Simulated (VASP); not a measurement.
Level of theory: LDA (Ceperley-Alder, Perdew-Zunger), VASP's LDA PAW potentials (set 64) (plane waves; VASP).

VASP ran on this input.

**INCAR**
```
LMAXMIX  =  4
PREC  =  Accurate
LASPH  =  .TRUE.   # aspherical one-centre terms
LREAL  =  .FALSE.   # projection in real space or not
SIGMA  =  0.1
LWAVE  =  .FALSE.
NELM  =  100
EDIFF  =  1E-6   # SCF stop (eV)
ISIF  =  3   # ions, shape and volume
ENCUT  =  500   # plane-wave cut-off (eV)
ISMEAR  =  1
SYSTEM  =  Cs
ALGO  =  Normal   # blocked Davidson
LCHARG  =  .FALSE.
PSTRESS  =  50   # kbar
EDIFFG  =  -0.02
IBRION  =  2   # conjugate gradients
NSW  =  40
```

POSCAR:
```
Cs
1
   -2.2090726657     2.2090726657     2.2090726657
    2.2090726657    -2.2090726657     2.2090726657
    2.2090726657     2.2090726657    -2.2090726657
Cs
1
Direct
  1.0000000000   1.0000000000   1.0000000000
```

### KPOINTS
```
Automatic mesh
0
Gamma
12 12 12
0 0 0
```

POTCAR, in this order: Cs_sv (LDA.64 set). Program: vasp_std.

Output

File OSZICAR:
```
       N       E                     dE             d eps       ncg     rms          rms(c)
DAV:   1     0.422936867018E+02    0.42294E+02   -0.39973E+03  1152   0.895E+02
DAV:   2     0.106554231117E+01   -0.41228E+02   -0.40918E+02  1520   0.133E+02
DAV:   3    -0.513184438956E+00   -0.15787E+01   -0.15766E+01  1384   0.309E+01
DAV:   4    -0.519105552495E+00   -0.59211E-02   -0.59206E-02  1888   0.215E+00
DAV:   5    -0.519110333023E+00   -0.47805E-05   -0.47802E-05  1408   0.373E-02    0.767E-01
DAV:   6    -0.484612722679E+00    0.34498E-01   -0.50181E-02  1264   0.129E+00    0.348E-01
DAV:   7    -0.474835787901E+00    0.97769E-02   -0.35140E-02  1336   0.108E+00    0.939E-02
DAV:   8    -0.474615775811E+00    0.22001E-03   -0.15377E-04  1760   0.128E-01    0.721E-03
DAV:   9    -0.474614313305E+00    0.14625E-05   -0.59638E-07  1544   0.687E-03    0.395E-03
DAV:  10    -0.474613627358E+00    0.68595E-06   -0.32411E-07  1240   0.573E-03
   1 F= 0.87108999E+00 E0= 0.87158622E+00  d E =0.871090E+00
       N       E                     dE             d eps       ncg     rms          rms(c)
DAV:   1    -0.484299430653E+00   -0.96851E-02   -0.87799E-01  1152   0.612E+00    0.844E-01
DAV:   2    -0.451860235943E+00    0.32439E-01   -0.50176E-02  1152   0.141E+00    0.378E-01
DAV:   3    -0.443428791447E+00    0.84314E-02   -0.32647E-02  1184   0.110E+00    0.717E-02
DAV:   4    -0.443322332835E+00    0.10646E-03   -0.12095E-04  1384   0.110E-01    0.450E-02
DAV:   5    -0.443290668385E+00    0.31664E-04   -0.27129E-05  1256   0.435E-02    0.105E-02
DAV:   6    -0.443290756261E+00   -0.87877E-07   -0.60539E-07  1024   0.702E-03
   2 F= 0.86664361E+00 E0= 0.86685324E+00  d E =-.444637E-02
       N       E                     dE             d eps       ncg     rms          rms(c)
DAV:   1    -0.464094958274E+00   -0.20804E-01   -0.12878E+00  1152   0.743E+00    0.102E+00
DAV:   2    -0.416761276282E+00    0.47334E-01   -0.72941E-02  1152   0.170E+00    0.457E-01
DAV:   3    -0.404478848085E+00    0.12282E-01   -0.47478E-02  1184   0.133E+00    0.874E-02
DAV:   4    -0.404325713405E+00    0.15313E-03   -0.17848E-04  1304   0.132E-01    0.548E-02
DAV:   5    -0.404280429829E+00    0.45284E-04   -0.40065E-05  1232   0.527E-02    0.128E-02
DAV:   6    -0.404280547483E+00   -0.11765E-06   -0.93174E-07  1016   0.859E-03
   3 F= 0.86358956E+00 E0= 0.86372065E+00  d E =-.750043E-02
       N       E                     dE             d eps       ncg     rms          rms(c)
DAV:   1    -0.560062276743E+00   -0.15578E+00   -0.53557E+00  1152   0.154E+01    0.207E+00
DAV:   2    -0.368409833812E+00    0.19165E+00   -0.29209E-01  1152   0.340E+00    0.926E-01
DAV:   3    -0.318631233233E+00    0.49779E-01   -0.19021E-01  1184   0.268E+00    0.184E-01
DAV:   4    -0.317987713866E+00    0.64352E-03   -0.74612E-04  1328   0.273E-01    0.112E-01
DAV:   5    -0.317827949507E+00    0.15976E-03   -0.14963E-04  1216   0.102E-01    0.271E-02
DAV:   6    -0.317828915709E+00   -0.96620E-06   -0.28227E-06  1440   0.159E-02
   4 F= 0.86863355E+00 E0= 0.86890853E+00  d E =-.245644E-02
       N       E                     dE             d eps       ncg     rms          rms(c)
DAV:   1    -0.547757455279E+00   -0.22993E+00   -0.34319E+00  1152   0.118E+01    0.165E+00
DAV:   2    -0.423088690175E+00    0.12467E+00   -0.18975E-01  1152   0.283E+00    0.738E-01
DAV:   3    -0.390021576516E+00    0.33067E-01   -0.12889E-01  1184   0.220E+00    0.129E-01
DAV:   4    -0.389657178536E+00    0.36440E-03   -0.40946E-04  1288   0.201E-01    0.871E-02
DAV:   5    -0.389498344333E+00    0.15883E-03   -0.11782E-04  1216   0.911E-02    0.209E-02
DAV:   6    -0.389498406725E+00   -0.62392E-07   -0.39101E-06  1408   0.164E-02
   5 F= 0.86305354E+00 E0= 0.86311048E+00  d E =-.803644E-02
       N       E                     dE             d eps       ncg     rms          rms(c)
DAV:   1    -0.382494876627E+00    0.70035E-02   -0.15328E-01  1152   0.254E+00    0.349E-01
DAV:   2    -0.376949063504E+00    0.55458E-02   -0.84936E-03  1152   0.585E-01    0.157E-01
DAV:   3    -0.375490076353E+00    0.14590E-02   -0.56665E-03  1184   0.460E-01    0.294E-02
DAV:   4    -0.375472444602E+00    0.17632E-04   -0.20202E-05  1296   0.446E-02    0.189E-02
DAV:   5    -0.375466552434E+00    0.58922E-05   -0.48670E-06  1216   0.185E-02    0.449E-03
DAV:   6    -0.375466562621E+00   -0.10187E-07   -0.12460E-07   608   0.307E-03
   6 F= 0.86298709E+00 E0= 0.86302128E+00  d E =-.810290E-02
```

OUTCAR:
```
------------------------ aborting loop because EDIFF is reached ----------------------------------------
  FORCE on cell =-STRESS in cart. coord.  units (eV):
  Direction    XX          YY          ZZ          XY          YZ          ZX
  --------------------------------------------------------------------------------------
  Total        1.2573563      1.2573563      1.2573563      0.0000000     -0.0000000      0.0000000
  in kB       50.7631535     50.7631535     50.7631535      0.0000000     -0.0000000      0.0000000
  external PRESSURE =       0.7631535 kB  Pullay stress =      50.0000000 kB
  volume of cell :       39.68
      direct lattice vectors                 reciprocal lattice vectors
    -2.148754412  2.148754412  2.148754412     0.000000000  0.232692949  0.232692949
     2.148754412 -2.148754412  2.148754412     0.232692949  0.000000000  0.232692949
     2.148754412  2.148754412 -2.148754412     0.232692949  0.232692949  0.000000000
 POSITION                                       TOTAL-FORCE (eV/Angst)
 -----------------------------------------------------------------------------------
     -2.14875      2.14875      2.14875         0.000000      0.000000     -0.000000
 -----------------------------------------------------------------------------------
    total drift:                               -0.000000     -0.000000      0.000000
  FREE ENERGIE OF THE ION-ELECTRON SYSTEM (eV)
  ---------------------------------------------------
  free  energy   TOTEN  =        -0.3754665626 eV

  energy  without entropy=       -0.3753639928  energy(sigma->0) =       -0.37543237
  enthalpy is  TOTEN    =         0.8629870878 eV   P V=        1.2384536504

 reached required accuracy - stopping structural energy minimisation
```
(Selected blocks of OUTCAR.)

**CONTCAR**
```
Cs
   1.00000000000000
    -2.1487544120687252    2.1487544120687252    2.1487544120687252
     2.1487544120687252   -2.1487544120687252    2.1487544120687252
     2.1487544120687252    2.1487544120687252   -2.1487544120687252
  Cs
     1
Direct
     1.0000000000000000    0.0000000000000000    0.0000000000000000
```

Energy and stress use the plane-wave basis of the starting cell.

The crystal is elemental Cs in the bcc structure. This run relaxes it under an external pressure of 5 GPa, where bcc is hypothetical: real caesium has already changed to other phases. Symmetry was kept, so distortions that lower it aren't found.
